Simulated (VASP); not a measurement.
# Driving VASP from ASE on SbPd, part 3 of 3

Do ASE scripts that read SbPd from different structure formats give one answer, and do several routes find one equilibrium volume? All runs use PBEsol. Left out of this account: 1 further run (self-consistent run: a reference on another mesh). The start is a cell from a database of measured crystal structures.

VASP 6.6.1; PBEsol; plane waves and PAW (Sb, Pd).

So far. Step 4 (Full relaxation (PBEsol, through ASE)): It ends with forces that vanish by symmetry and a pressure of 0.00 GPa. Step 5 (Energy against volume, from ASE (PBEsol)): The fitted volume lies +0.14 % from the relaxed one.

## (6) BFGS in ASE (PBEsol)

Here ASE drives the relaxation and calls VASP for forces and stress at each step.

run.py

```python
import numpy as np
from ase.calculators.vasp import Vasp
from ase import Atoms
from ase.optimize import BFGS
from ase.filters import FrechetCellFilter

atoms = Atoms(['Sb', 'Sb', 'Pd', 'Pd'],
              cell=[[4.0753, 0.0, 0.0], [-2.03765, 3.52931333, 0.0], [0.0, 0.0, 5.591]],
              scaled_positions=[[0.33333333, 0.66666667, 0.25], [0.66666667, 0.33333333, 0.75], [0.0, 0.0, 0.0], [0.0, 0.0, 0.5]],
              pbc=True)

calc = Vasp(
    xc='pbesol',
    pp='PBE',
    prec='Accurate',
    encut=400,
    ediff=1e-06,
    nelm=100,
    ismear=-1,
    sigma=0.05,
    lreal=False,
    algo='Normal',
    nbands=21,
    lasph=True,
    lorbit=11,
    lwave=False,
    lcharg=False,
    kpar=4,
    isif=2,
    pp_version='64',
    setups={'Sb': '', 'Pd': ''},
    kpts=(9, 9, 6),
    gamma=True,
    txt='vasp.out',
)
atoms.calc = calc

BFGS(FrechetCellFilter(atoms)).run(fmax=0.02, steps=30)
print("cell (A, degrees):", np.round(atoms.cell.cellpar(), 4))
print("volume (A^3):", round(atoms.get_volume(), 4))
print("energy (eV):", round(atoms.get_potential_energy(), 6))
print("Fermi level (eV):", round(calc.get_fermi_level(), 4))
print("forces (eV/A):")
print(np.round(atoms.get_forces(), 4))
print("stress (GPa, Voigt, tension positive):", np.round(atoms.get_stress() * 160.21766, 3))
```

The projector-augmented-wave data sets are Sb and Pd (PBE family, release 64).

Launch:

```bash
> export ASE_VASP_COMMAND="mpirun -np 4 vasp_std"
> python run.py
```

The program printed:

```text
Step     Time          Energy          fmax
BFGS:    0 --:--:--      -22.909463        0.050800
BFGS:    1 --:--:--      -22.909531        0.049236
BFGS:    2 --:--:--      -22.910290        0.011327
cell (A, degrees): [  4.0862   4.0862   5.5664  90.      90.     120.    ]
volume (A^3): 80.4913
energy (eV): -22.901966
Fermi level (eV): 9.4445
forces (eV/A):
[[-0.  0.  0.]
 [-0.  0.  0.]
 [ 0. -0.  0.]
 [ 0. -0.  0.]]
stress (GPa, Voigt, tension positive): [ 0.065  0.065  0.09   0.    -0.     0.   ]
```

Elapsed: 57 s, on 4 MPI ranks of Intel Xeon Platinum 8488C (Sapphire Rapids), shared host; peak memory 0.78 GiB; 3.5 min of CPU time.

ASE turned this into the INCAR:

```
ENCUT = 400.000000
SIGMA = 0.050000
EDIFF = 1.00e-06
ALGO = Normal
GGA = PS
PREC = Accurate
ISIF = 2
ISMEAR = -1
KPAR = 4
LORBIT = 11
NBANDS = 21
NELM = 100
LASPH = .TRUE.
LCHARG = .FALSE.
LWAVE = .FALSE.
LREAL = .FALSE.
```

ASE turned this into the KPOINTS:

```
KPOINTS created by Atomic Simulation Environment
0
Gamma
9 9 6
0 0 0
```

vasp.out (the last of its runs):

```text
[... set-up lines as in an earlier step ...]
 entering main loop
       N       E                     dE             d eps       ncg     rms          rms(c)
DAV:   1     0.144809067227E+03    0.14481E+03   -0.10881E+04  2024   0.101E+03
DAV:   2    -0.172233629833E+02   -0.16203E+03   -0.15381E+03  2254   0.232E+02
DAV:   3    -0.233092645381E+02   -0.60859E+01   -0.59307E+01  2368   0.478E+01
DAV:   4    -0.233903262025E+02   -0.81062E-01   -0.80931E-01  2226   0.581E+00
DAV:   5    -0.233918868754E+02   -0.15607E-02   -0.15606E-02  2410   0.868E-01    0.104E+01
DAV:   6    -0.230499054123E+02    0.34198E+00   -0.17715E+00  2171   0.124E+01    0.498E+00
DAV:   7    -0.229459632846E+02    0.10394E+00   -0.35128E-01  2131   0.591E+00    0.322E+00
DAV:   8    -0.229112064418E+02    0.34757E-01   -0.11318E-01  2206   0.271E+00    0.286E-01
DAV:   9    -0.229105288569E+02    0.67758E-03   -0.27746E-03  2221   0.362E-01    0.217E-01
DAV:  10    -0.229103001048E+02    0.22875E-03   -0.10214E-03  2191   0.210E-01    0.291E-02
DAV:  11    -0.229102891768E+02    0.10928E-04   -0.76729E-05  2380   0.788E-02    0.166E-02
DAV:  12    -0.229102906322E+02   -0.14554E-05   -0.58300E-06  2176   0.178E-02    0.104E-02
DAV:  13    -0.229102898065E+02    0.82569E-06   -0.43229E-07  1283   0.490E-03
   1 F= -.22910290E+02 E0= -.22901966E+02  d E =-.166480E-01
```

OUTCAR, selected parts (step 6):

```text
   ENCUT  =  400.0 eV  29.40 Ry    5.42 a.u.   6.66  6.66  9.08*2*pi/ulx,y,z

   NELECT =      30.0000    total number of electrons

 E-fermi :   9.4445

 k-point     1 :       0.0000    0.0000    0.0000
  band No.  band energies     occupation
    ...
      9       6.0706      2.00000
     10       6.0706      2.00000
     11       7.1278      2.00000
     12       7.1278      2.00000
     13       9.4135      1.29994
     14      10.0209      0.00002
     15      10.0209      0.00002
     16      12.1527      0.00000
     17      12.5083      0.00000
     18      12.6246      0.00000
    ...

  Total       -0.0327874     -0.0327874     -0.0453094      0.0000000      0.0000000      0.0000000
  in kB       -0.6526312     -0.6526312     -0.9018827      0.0000000      0.0000000      0.0000000
  external PRESSURE =      -0.7357150 kB  Pullay stress =       0.0000000 kB

 POSITION                                       TOTAL-FORCE (eV/Angst)
 -----------------------------------------------------------------------------------
     -0.00000      2.35919      1.39159        -0.000000      0.000000      0.000000
      2.04312      1.17959      4.17478        -0.000000      0.000000      0.000000
      0.00000      0.00000      0.00000         0.000000     -0.000000      0.000000
      0.00000      0.00000      2.78319         0.000000     -0.000000      0.000000
 -----------------------------------------------------------------------------------
    total drift:                                0.000002     -0.000001      0.000002

  FREE ENERGIE OF THE ION-ELECTRON SYSTEM (eV)
  ---------------------------------------------------
  free  energy   TOTEN  =       -22.9102898065 eV

  energy  without entropy=      -22.8936417698  energy(sigma->0) =      -22.90196579

[... 4 parts as in an earlier step ...]

[... 12 further parts left out ...]
```

This step gave:

* optimizer steps: 2
* volume after bfgs: 20.12 Å³/atom

## (7) A single point (PBEsol, through ASE), changed input

A single point gives energy, forces and stress at these settings. Some settings are moved from the usual, to see what they do.

run.py: that of step 6 with these lines changed.

```diff
@@ -3,4 +3,3 @@
 from ase import Atoms
-from ase.optimize import BFGS
-from ase.filters import FrechetCellFilter
+from ase.dft.bandgap import bandgap
 
@@ -22,3 +21,3 @@
     algo='Normal',
-    nbands=21,
+    nbands=17,
     lasph=True,
@@ -37,5 +36,2 @@
 
-BFGS(FrechetCellFilter(atoms)).run(fmax=0.02, steps=30)
-print("cell (A, degrees):", np.round(atoms.cell.cellpar(), 4))
-print("volume (A^3):", round(atoms.get_volume(), 4))
 print("energy (eV):", round(atoms.get_potential_energy(), 6))
@@ -45 +41,3 @@
 print("stress (GPa, Voigt, tension positive):", np.round(atoms.get_stress() * 160.21766, 3))
+gap, p1, p2 = bandgap(calc, direct=False)
+print("gap on the mesh (eV):", round(gap, 4))
```

The program printed:

```text
energy (eV): -22.901329
Fermi level (eV): 9.4644
forces (eV/A):
[[-0.  0.  0.]
 [ 0. -0.  0.]
 [-0.  0.  0.]
 [-0.  0.  0.]]
stress (GPa, Voigt, tension positive): [-0.247 -0.247  0.408  0.    -0.    -0.   ]
gap on the mesh (eV): 0.0
```

Run time: 18 s. Hardware: 4 MPI ranks; peak memory 0.76 GiB.

ASE turned this into the INCAR:

```
ENCUT = 400.000000
SIGMA = 0.050000
EDIFF = 1.00e-06
ALGO = Normal
GGA = PS
PREC = Accurate
ISIF = 2
ISMEAR = -1
KPAR = 4
LORBIT = 11
NBANDS = 17
NELM = 100
LASPH = .TRUE.
LCHARG = .FALSE.
LWAVE = .FALSE.
LREAL = .FALSE.
```

The KPOINTS that ASE wrote:

```
KPOINTS created by Atomic Simulation Environment
0
Gamma
9 9 6
0 0 0
```

VASP's own log, vasp.out:

```text
[... set-up lines as in an earlier step ...]
 entering main loop
       N       E                     dE             d eps       ncg     rms          rms(c)
DAV:   1     0.161506459861E+03    0.16151E+03   -0.10892E+04  1640   0.124E+03
DAV:   2    -0.158625457075E+02   -0.17737E+03   -0.17395E+03  1988   0.270E+02
DAV:   3    -0.231926424315E+02   -0.73301E+01   -0.69760E+01  1993   0.579E+01
DAV:   4    -0.233865981291E+02   -0.19396E+00   -0.18938E+00  2006   0.884E+00
DAV:   5    -0.233899884959E+02   -0.33904E-02   -0.33486E-02  2015   0.118E+00    0.104E+01
DAV:   6    -0.230452012519E+02    0.34479E+00   -0.25591E+00  1806   0.153E+01    0.490E+00
DAV:   7    -0.229435813399E+02    0.10162E+00   -0.57075E-01  1773   0.724E+00    0.328E+00
DAV:   8    -0.229106990647E+02    0.32882E-01   -0.12477E-01  1729   0.321E+00    0.287E-01
DAV:   9    -0.229096502744E+02    0.10488E-02   -0.64923E-03  1987   0.579E-01    0.203E-01
DAV:  10    -0.229094778860E+02    0.17239E-03   -0.10871E-03  1725   0.266E-01    0.329E-02
DAV:  11    -0.229094621039E+02    0.15782E-04   -0.15395E-04  2076   0.106E-01    0.189E-02
DAV:  12    -0.229094631382E+02   -0.10344E-05   -0.96219E-06  1793   0.281E-02    0.839E-03
DAV:  13    -0.229094625877E+02    0.55055E-06   -0.57438E-07   937   0.789E-03
   1 F= -.22909463E+02 E0= -.22901329E+02  d E =-.162674E-01
```

From OUTCAR (step 7):

```text
   k-points           NKPTS =     48   k-points in BZ     NKDIM =     48   number of bands    NBANDS=     17

   NELECT =      30.0000    total number of electrons

 E-fermi :   9.4644

 k-point     1 :       0.0000    0.0000    0.0000
  band No.  band energies     occupation
    ...
      9       6.0731      2.00000
     10       6.0731      2.00000
     11       7.1129      2.00000
     12       7.1129      2.00000
     13       9.3804      1.68597
     14      10.0634      0.00001
     15      10.0634      0.00001
     16      12.1455      0.00000
     17      12.5681      0.00000

  Total        0.1240519      0.1240519     -0.2050263     -0.0000000      0.0000000      0.0000000
  in kB        2.4715802      2.4715802     -4.0848944     -0.0000000      0.0000000      0.0000000
  external PRESSURE =       0.2860887 kB  Pullay stress =       0.0000000 kB

 POSITION                                       TOTAL-FORCE (eV/Angst)
 -----------------------------------------------------------------------------------
     -0.00000      2.35288      1.39775        -0.000000      0.000000      0.000000
      2.03765      1.17644      4.19325         0.000000     -0.000000      0.000000
      0.00000      0.00000      0.00000        -0.000000      0.000000      0.000000
      0.00000      0.00000      2.79550        -0.000000      0.000000      0.000000
 -----------------------------------------------------------------------------------
    total drift:                               -0.000002      0.000001      0.000000

  FREE ENERGIE OF THE ION-ELECTRON SYSTEM (eV)
  ---------------------------------------------------
  free  energy   TOTEN  =       -22.9094625877 eV

  energy  without entropy=      -22.8931951856  energy(sigma->0) =      -22.90132889

[... 8 parts as in an earlier step ...]

[... 8 further parts left out ...]
```

This step gave:

```
bands        : 17
Fermi energy : 9.464 eV
pressure     : 0.02861 GPa
```

The pressure is 0.03 GPa and the largest force 0.000 eV/Å.

## (8) Side by side

| run | atoms | mesh | energy (eV/atom) | pressure (GPa) |
| --- | --- | --- | --- | --- |
| ASE, structure read from an extended xyz file | 4 | 9×9×6 | -5.72533 | 0.033 |
| ASE, structure read from a CIF with its space group | 4 | 8×8×5 | -5.72026 | 0.190 |

## (9) What came out

- energy, ASE, structure read from an extended xyz file: -5.72533 eV/atom
- energy, ASE, structure read from a CIF with its space group: -5.72026 eV/atom
- volume from VASP's own relaxation: 20.11 Å³/atom
- volume from the fit of the ASE volume loop: 20.14 Å³/atom
- volume from BFGS in ASE: 20.12 Å³/atom

In words: With the structure read from a CIF with its space group, ASE's run differs from the first script by +5.1 meV an atom, which comes from its other mesh. The routes to the equilibrium volume agree within 0.14 %. VASP's relaxation keeps the plane waves of its start, while ASE starts VASP afresh at each cell, and a loop at fixed shape can't relax anything but the volume.

[Lines on the potential files, build, host, timing and source positions are cut from VASP's logs without a mark.]

[Logs are printed without paths, hosts, clocks, repeated set-up lines and the standing remarks that a program may print on its own settings, such as how far it seeks lower states.]

[Hosts, paths, dates, database ids (printed as entryN), source tags and the programs' standing remarks are cut or masked in the printed files.]

[A measured line is paired with the nearest computed mode of its activity, which favours agreement.]

[In band tables of VASP the shares of atoms and orbitals are scaled to a sum of 1 inside the atoms' spheres.]
